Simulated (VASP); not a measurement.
# TeAs (Pm-3m) in VASP: a series of runs

The runs below take TeAs through single point, with r2SCAN.

Everything below comes from runs of VASP 6.6.1. Logs are shortened: lines on timing, memory, paths and dates and some standing lists are left out, and cuts for length are marked.

### Step 1. The crystal as given

Symmetry: Pm-3m, No. 221, cubic system. The conventional cell has a = 3.317 Å, b = 3.317 Å, c = 3.317 Å, α = 90.00°, β = 90.00°, γ = 90.00°. Te (site symmetry m-3m) is surrounded by 8 As at 2.87 Å. As (site symmetry m-3m) is surrounded by 8 Te at 2.87 Å.

The cell was built by a generator and needn't be a form met in nature.

### Step 2. Single point, r2SCAN

The input, POSCAR:

```
TeAs
1.0
    3.3165466920      0.0000000000      0.0000000000
    0.0000000000      3.3165466920      0.0000000000
    0.0000000000      0.0000000000      3.3165466920
Te As
1 1
Direct
    0.0000000000      0.0000000000      0.0000000000
    0.5000000000      0.5000000000      0.5000000000
```

The input, INCAR.step1:

```
PREC = Accurate
ENCUT = 520
ISMEAR = 1
SIGMA = 0.05
LREAL = False
LASPH = True
NELM = 60
NBANDS = 12
GGA = PE
ALGO = Normal
EDIFF = 1E-4
LWAVE = True
LCHARG = False
```

The input, INCAR.step2:

```
PREC = Accurate
ENCUT = 520
EDIFF = 1E-6
ISMEAR = 1
SIGMA = 0.05
LREAL = False
LASPH = True
NELM = 60
ALGO = Normal
ISIF = 2
LWAVE = False
LCHARG = False
METAGGA = R2SCAN
LMIXTAU = True
NBANDS = 12
ISTART = 1
```

The input, KPOINTS:

```
Automatic mesh
0
Gamma
  6 6 6
```

Potentials or basis: VASP PAW PBE potentials, release 64 (Te, As).

Command:

```console
$ cat potpaw_PBE.64/Te/POTCAR potpaw_PBE.64/As/POTCAR > POTCAR
$ cp INCAR.step1 INCAR
$ mpirun -np 1 vasp_std > vasp.out
$ cp INCAR.step2 INCAR
$ mpirun -np 1 vasp_std > vasp.out
```

OUTCAR:

```text
PREC = Accurate
   ENCUT = 520
   EDIFF = 1E-6
   ISMEAR = 1
   LREAL = False
   LASPH = True
   NELM = 60
   ISIF = 2
   METAGGA = R2SCAN
   ISTART = 1

 ion  position               nearest neighbor table
   1  0.000  0.000  0.000-   2 2.87   2 2.87   2 2.87   2 2.87   2 2.87   2 2.87   2 2.87   2 2.87

   2  0.500  0.500  0.500-   1 2.87   1 2.87   1 2.87   1 2.87   1 2.87   1 2.87   1 2.87   1 2.87

  LATTYP: Found a simple cubic cell.
 ALAT       =     3.3165466920

  Lattice vectors:

 A1 = (   3.3165466920,   0.0000000000,   0.0000000000)
 A2 = (   0.0000000000,   3.3165466920,   0.0000000000)
 A3 = (   0.0000000000,   0.0000000000,   3.3165466920)

Analysis of symmetry for initial positions (statically):
=====================================================================
 Subroutine PRICEL returns:
 Original cell was already a primitive cell.

 Routine SETGRP: Setting up the symmetry group for a
 simple cubic supercell.

 Subroutine GETGRP returns: Found 48 space group operations
[... 9 lines left out ...]

 Routine SETGRP: Setting up the symmetry group for a
 simple cubic supercell.

 Subroutine GETGRP returns: Found 48 space group operations
[... 11 lines left out ...]
                                     Primitive cell

  volume of cell :      36.4803

  direct lattice vectors                    reciprocal lattice vectors
     3.316546692  0.000000000  0.000000000     0.301518445  0.000000000  0.000000000
     0.000000000  3.316546692  0.000000000     0.000000000  0.301518445  0.000000000
     0.000000000  0.000000000  3.316546692     0.000000000  0.000000000  0.301518445

  length of vectors
     3.316546692  3.316546692  3.316546692     0.301518445  0.301518445  0.301518445

  position of ions in fractional coordinates (direct lattice)
     0.000000000  0.000000000  0.000000000
     0.500000000  0.500000000  0.500000000

  ion indices of the primitive-cell ions
   primitive index   ion index
                 1           1
                 2           2

----------------------------------------------------------------------------------------

 KPOINTS: Automatic mesh

Automatic generation of k-mesh.
 Grid dimensions read from file:
 generate k-points for:    6    6    6

 Generating k-lattice:

  Cartesian coordinates                     Fractional coordinates (reciprocal lattice)
     0.050253074  0.000000000  0.000000000     0.166666667  0.000000000  0.000000000
     0.000000000  0.050253074  0.000000000     0.000000000  0.166666667  0.000000000
     0.000000000  0.000000000  0.050253074     0.000000000  0.000000000  0.166666667

  Length of vectors
     0.050253074  0.050253074  0.050253074

  Shift w.r.t. Gamma in fractional coordinates (k-lattice)
     0.000000000  0.000000000  0.000000000

 Subroutine IBZKPT returns following result:
 ===========================================

 Found     20 irreducible k-points:

 Following reciprocal coordinates:
            Coordinates               Weight
  0.000000  0.000000  0.000000      1.000000
  0.166667  0.000000  0.000000      6.000000
  0.333333  0.000000  0.000000      6.000000
  0.500000  0.000000  0.000000      3.000000
  0.166667  0.166667  0.000000     12.000000
  0.333333  0.166667  0.000000     24.000000
[... 12 lines left out ...]
  0.500000  0.500000  0.333333      6.000000
  0.500000  0.500000  0.500000      1.000000
   k-points           NKPTS =     20   k-points in BZ     NKDIM =     20   number of bands    NBANDS=     12
   number of dos      NEDOS =    301   number of ions     NIONS =      2
   total plane-waves  NPLWV =  21952
   dimension x,y,z NGX =    28 NGY =   28 NGZ =   28
   dimension x,y,z NGXF=    56 NGYF=   56 NGZF=   56
   ions per type =               1   1
   NGX,Y,Z   is equivalent  to a cutoff of  14.04, 14.04, 14.04 a.u.
   NGXF,Y,Z  is equivalent  to a cutoff of  28.07, 28.07, 28.07 a.u.
 SYSTEM =  unknown system
   PREC   = accura    normal or accurate (medium, high low for compatibility)
   ISTART =      1    job   : 0-new  1-cont  2-samecut
   ICHARG =      0    charge: 1-file 2-atom 10-const
   ISPIN  =      1    spin polarized calculation?
   LNONCOLLINEAR =      F non collinear calculations
   LSORBIT =      F    spin-orbit coupling
   LASPH  =      T    aspherical Exc in radial PAW
   ENCUT  =  520.0 eV  38.22 Ry    6.18 a.u.   6.17  6.17  6.17*2*pi/ulx,y,z
   NELM   =     60;   NELMIN=  2; NELMDL=  0     # of ELM steps
   EDIFF  = 0.1E-05   stopping-criterion for ELM
   LREAL  =      F    real-space projection
   EDIFFG = 0.1E-04   stopping-criterion for IOM
   NSW    =      0    number of steps for IOM
   IBRION =     -1    ionic relax: 0-MD 1-quasi-New 2-CG
   NFREE  =      0    steps in history (QN), initial steepest desc. (CG)
   ISIF   =      2    stress and relaxation
   ISYM   =      2    0-nonsym 1-usesym 2-fastsym
   POTIM  = 0.5000    time-step for ionic-motion
   TEBEG  =    0.0;   TEEND  =   0.0 temperature during run
   PSTRESS=    0.0 pullay stress
   NELECT =      11.0000    total number of electrons
   NUPDOWN=      -1.0000    fix difference up-down
   EMIN   =  10.00;   EMAX   =-10.00  energy-range for DOS
   EFERMI =   0.00;   METHOD = LEGACY
   ISMEAR =     1;   SIGMA  =   0.05  broadening in eV -4-tet -1-fermi 0-gaus
   EFERMI_NEDOS =   21; number of points for ismear=-14 and -15
   IALGO  =     38    algorithm
   IMIX   =      4    mixing-type and parameters
     AMIX     =   0.40;   BMIX     =  1.00
     AMIX_MAG =   1.60;   BMIX_MAG =  1.00
  volume/ion in A,a.u.               =      18.24       123.09
  Fermi-wavevector in a.u.,A,eV,Ry     =   1.097791  2.074524 16.396990  1.205145
  Thomas-Fermi vector in A             =   2.234157
   LORBIT       =      0    0 simple, 1 ext, 2 COOP (PROOUT), +10 PAW based schemes
   METAGGA = R2SCAN    functional components
   LHFCALC =     F    Hartree Fock is set to
   AEXX    =    0.0000 exact exchange contribution
   IVDW    =     0    specifies the selected vdW correction
   LEPSILON=     F    determine dielectric tensor
   LRPA    =     F    only Hartree local field effects (RPA)
 non-spin polarized calculation
 Methfessel and Paxton  Order N= 1 SIGMA  =   0.05
  energy-cutoff  :      520.00
  volume of cell :       36.48
 maximum number of plane-waves:      1021
 NGX is ok and might be reduce to    28
   NGX = 13   NGY = 13   NGZ = 13

 number of electron      10.9999999 magnetization

 Free energy of the ion-electron system (eV)
  ---------------------------------------------------
  ext. energy  EPLUGINS =         0.00000000
  ---------------------------------------------------
  free energy    TOTEN  =       -38.18037150 eV

  energy without entropy =      -38.18147430  energy(sigma->0) =      -38.18073910

 E-fermi :  11.2449     XC(G=0): -12.1877

 val. band max:       11.2228749282   @ k =   0.5000   0.1667   0.0000
 cond. band min:      11.2523971087   @ k =   0.5000   0.0000   0.0000
 fundamental gap:      0.0295221805
 Fermi energy:        11.2449371116

 k-point     1 :       0.0000    0.0000    0.0000
  band No.  band energies     occupation
      1      -6.6345      2.00000
      2       4.3462      2.00000
      3       7.2638      2.00000
      4       7.2638      2.00000
      5       7.2638      2.00000
      6      13.7052      0.00000
      7      13.7052      0.00000
      8      17.6326      0.00000
      9      17.6326      0.00000
     10      17.6326      0.00000
     11      23.6695      0.00000
     12      23.6695      0.00000

 k-point     2 :       0.1667    0.0000    0.0000
  band No.  band energies     occupation
      1      -6.2361      2.00000
      2       2.5520      2.00000
      3       7.6854      2.00000
      4       7.6854      2.00000
      5       7.7162      2.00000
      6      14.0534      0.00000
      7      15.8193      0.00000
      8      16.2176      0.00000
      9      16.2176      0.00000
     10      16.3006      0.00000
     11      22.4767      0.00000
     12      23.4209      0.00000

 k-point     3 :       0.3333    0.0000    0.0000
  band No.  band energies     occupation
      1      -5.0490      2.00000
      2      -0.4245      2.00000
      3       8.8139      2.00000
      4       8.9277      2.00000
      5       8.9277      2.00000
      6      13.2518      0.00000
      7      13.4978      0.00000
      8      13.4978      0.00000
      9      15.1000      0.00000
     10      19.3101      0.00000
     11      20.9992      0.00000
     12      24.3552      0.00000
[... 226 lines left out ...]
 k-point    19 :       0.5000    0.5000    0.3333
  band No.  band energies     occupation
      1       0.2051      2.00000
      2       0.5018      2.00000
      3       4.0807      2.00000
      4       4.0807      2.00000
      5       7.2640      2.00000
      6       7.7127      2.00000
      7       9.0465      2.00000
      8       9.0465      2.00000
      9      25.9865      0.00000
     10      26.3821      0.00000
     11      26.3821      0.00000
     12      27.0758      0.00000

 k-point    20 :       0.5000    0.5000    0.5000
  band No.  band energies     occupation
      1       0.8544      2.00000
      2       0.9677      2.00000
      3       5.8255      2.00000
      4       5.8255      2.00000
      5       5.8255      2.00000
      6       6.5596      2.00000
      7       6.5596      2.00000
      8       6.5596      2.00000
      9      29.1324      0.00000
     10      29.1324      0.00000
     11      29.1324      0.00000
     12      31.4455      0.00000

------------------------ aborting loop because EDIFF is reached ----------------------------------------

  FORCE on cell =-STRESS in cart. coord.  units (eV):
  Direction    XX          YY          ZZ          XY          YZ          ZX
  --------------------------------------------------------------------------------------
  -------------------------------------------------------------------------------------
  Total        6.8268905      6.8268905      6.8268905     -0.0000000     -0.0000000      0.0000000
  in kB      299.8300606    299.8300606    299.8300606     -0.0000000     -0.0000000      0.0000000
  external PRESSURE =     299.8300606 kB  Pullay stress =       0.0000000 kB

 VOLUME and BASIS-vectors are now :
 -----------------------------------------------------------------------------
  energy-cutoff  :      520.00
  volume of cell :       36.48
      direct lattice vectors                 reciprocal lattice vectors
     3.316546692  0.000000000  0.000000000     0.301518445  0.000000000  0.000000000
     0.000000000  3.316546692  0.000000000     0.000000000  0.301518445  0.000000000
     0.000000000  0.000000000  3.316546692     0.000000000  0.000000000  0.301518445

 POSITION                                       TOTAL-FORCE (eV/Angst)
 -----------------------------------------------------------------------------------
      0.00000      0.00000      0.00000         0.000000      0.000000      0.000000
      1.65827      1.65827      1.65827         0.000000      0.000000      0.000000
 -----------------------------------------------------------------------------------
    total drift:                                0.000000      0.000000      0.000000

  FREE ENERGIE OF THE ION-ELECTRON SYSTEM (eV)
  ---------------------------------------------------
  free  energy   TOTEN  =       -38.1803715018 eV

  energy  without entropy=      -38.1814742964  energy(sigma->0) =      -38.18073910
```

It took 29 s on 1 thread of Intel Xeon Platinum 8559C (Emerald Rapids), shared host; peak memory 0.16 GiB.

Results:

```
Free energy            : -38.1804 eV
Pressure               : 30.0 GPa
Band gap on the k mesh : none (metal or under the smearing width)
```

Levels at points of the mesh, in eV from the Fermi level:
```tsv
k point	band 2	band 3	band 4	band 5	band 6	band 7	band 8	band 9
(0.00, 0.00, 0.00)	-6.90	-3.98	-3.98	-3.98	2.46	2.46	6.39	6.39
(0.50, 0.00, 0.00)	-14.07	-1.09	-0.39	-0.39	-0.26	-0.26	0.01	5.60
(0.50, 0.50, 0.00)	-11.70	-8.85	-8.85	0.93	1.29	3.98	3.98	7.33
(0.50, 0.50, 0.50)	-10.28	-5.42	-5.42	-5.42	-4.69	-4.69	-4.69	17.89
```

Caveat: the pressure on the cell as given is tens of GPa; the PAW data sets were made with another functional, which shifts forces and pressure a little. The run has no spin-orbit coupling, so splittings on Te are missing.

### Step 3. Single point, r2SCAN

This run uses another cell than the first one, of 19.39 Å³/atom, 1.063 times its volume.

The input, POSCAR:

```
TeAs
1.0
    3.3847626549      0.0000000000      0.0000000000
    0.0000000000      3.3847626549      0.0000000000
    0.0000000000      0.0000000000      3.3847626549
Te As
1 1
Direct
    0.0000000000      0.0000000000      0.0000000000
    0.5000000000      0.5000000000      0.5000000000
```

The input, INCAR.step1:

```
SYSTEM = TeAs
PREC = Accurate
ENCUT = 520
ISMEAR = 1
SIGMA = 0.05
LREAL = .False.
LASPH = .True.
NELM = 80
NBANDS = 12
GGA = PE
ALGO = Normal
EDIFF = 1E-4
LWAVE = .True.
LCHARG = .False.
```

The input, INCAR.step2:

```
SYSTEM = TeAs
PREC = Accurate
ENCUT = 520
EDIFF = 1E-6
ISMEAR = 1
SIGMA = 0.05
LREAL = .False.
LASPH = .True.
NELM = 80
ALGO = Normal
ISIF = 2
LWAVE = .False.
LCHARG = .True.
METAGGA = R2SCAN
LMIXTAU = .True.
LELF = .True.
LVHAR = .True.
NBANDS = 12
ISTART = 1
```

The input, KPOINTS:

```
regular mesh
0
Gamma
  6 6 6
  0 0 0
```

Potentials or basis: VASP PAW PBE potentials, release 64 (Te, As).

Command:

```console
$ cat potpaw_PBE.64/Te/POTCAR potpaw_PBE.64/As/POTCAR > POTCAR
$ cp INCAR.step1 INCAR
$ mpirun -np 1 vasp_std > vasp.out
$ cp INCAR.step2 INCAR
$ mpirun -np 1 vasp_std > vasp.out
```

OUTCAR:

```text
SYSTEM = TeAs
   PREC = Accurate
   ENCUT = 520
   EDIFF = 1E-6
   ISMEAR = 1
   LREAL = .False.
   LASPH = .True.
   NELM = 80
   ISIF = 2
   METAGGA = R2SCAN
   ISTART = 1

 ion  position               nearest neighbor table
   1  0.000  0.000  0.000-   2 2.93   2 2.93   2 2.93   2 2.93   2 2.93   2 2.93   2 2.93   2 2.93

   2  0.500  0.500  0.500-   1 2.93   1 2.93   1 2.93   1 2.93   1 2.93   1 2.93   1 2.93   1 2.93

  LATTYP: Found a simple cubic cell.
 ALAT       =     3.3847626549

  Lattice vectors:
[... 484 lines left out ...]

  FORCE on cell =-STRESS in cart. coord.  units (eV):
  Direction    XX          YY          ZZ          XY          YZ          ZX
  --------------------------------------------------------------------------------------
  -------------------------------------------------------------------------------------
  Total        4.8450098      4.8450098      4.8450098     -0.0000000     -0.0000000      0.0000000
  in kB      200.1799522    200.1799522    200.1799522     -0.0000000     -0.0000000      0.0000000
  external PRESSURE =     200.1799522 kB  Pullay stress =       0.0000000 kB

 VOLUME and BASIS-vectors are now :
 -----------------------------------------------------------------------------
  energy-cutoff  :      520.00
  volume of cell :       38.78
      direct lattice vectors                 reciprocal lattice vectors
     3.384762655  0.000000000  0.000000000     0.295441690  0.000000000  0.000000000
     0.000000000  3.384762655  0.000000000     0.000000000  0.295441690  0.000000000
     0.000000000  0.000000000  3.384762655     0.000000000  0.000000000  0.295441690

 POSITION                                       TOTAL-FORCE (eV/Angst)
 -----------------------------------------------------------------------------------
      0.00000      0.00000      0.00000         0.000000      0.000000      0.000000
      1.69238      1.69238      1.69238         0.000000      0.000000      0.000000
 -----------------------------------------------------------------------------------
    total drift:                                0.000000      0.000000      0.000000

  FREE ENERGIE OF THE ION-ELECTRON SYSTEM (eV)
  ---------------------------------------------------
  free  energy   TOTEN  =       -38.5364897754 eV

  energy  without entropy=      -38.5355144844  energy(sigma->0) =      -38.53616468
```

OSZICAR.step1:

```text
N       E                     dE             d eps       ncg     rms          rms(c)
DAV:   1     0.281499144271E+02    0.28150E+02   -0.42343E+03   488   0.714E+02
DAV:   2    -0.519683543677E+01   -0.33347E+02   -0.31999E+02   648   0.112E+02
DAV:   3    -0.653723200523E+01   -0.13404E+01   -0.13305E+01   588   0.215E+01
DAV:   4    -0.654460803242E+01   -0.73760E-02   -0.73755E-02   556   0.200E+00
DAV:   5    -0.654465718046E+01   -0.49148E-04   -0.49148E-04   568   0.171E-01    0.114E+01
DAV:   6    -0.650998538682E+01    0.34672E-01   -0.11076E-01   524   0.123E+00    0.717E+00
DAV:   7    -0.651079006412E+01   -0.80468E-03   -0.36506E-02   560   0.828E-01    0.684E-01
DAV:   8    -0.651404661687E+01   -0.32566E-02   -0.70835E-02   500   0.102E+00    0.461E-01
DAV:   9    -0.650782169377E+01    0.62249E-02   -0.22521E-02   500   0.621E-01    0.148E-01
DAV:  10    -0.650780145639E+01    0.20237E-04   -0.16884E-03   552   0.210E-01    0.608E-02
DAV:  11    -0.650778807339E+01    0.13383E-04   -0.77180E-05   280   0.548E-02
   1 F= -.65077881E+01 E0= -.65074298E+01  d E =-.107480E-02
```

Run time: 32 s. Hardware: 1 thread of Intel Xeon Platinum 8559C (Emerald Rapids), shared host; peak memory 0.16 GiB.

What came out:

| Property | Result |
| --- | --- |
| Free energy | -38.5365 eV |
| Pressure | 20.0 GPa |
| Band gap on the k mesh | none (metal or under the smearing width) |

Caveat: so large a pressure means that the cell lies far from this level's equilibrium, or that cutoff or potentials fall short; the potentials were made for another functional, which shifts forces and pressure. Spin-orbit coupling is left out, which matters for the levels of Te.
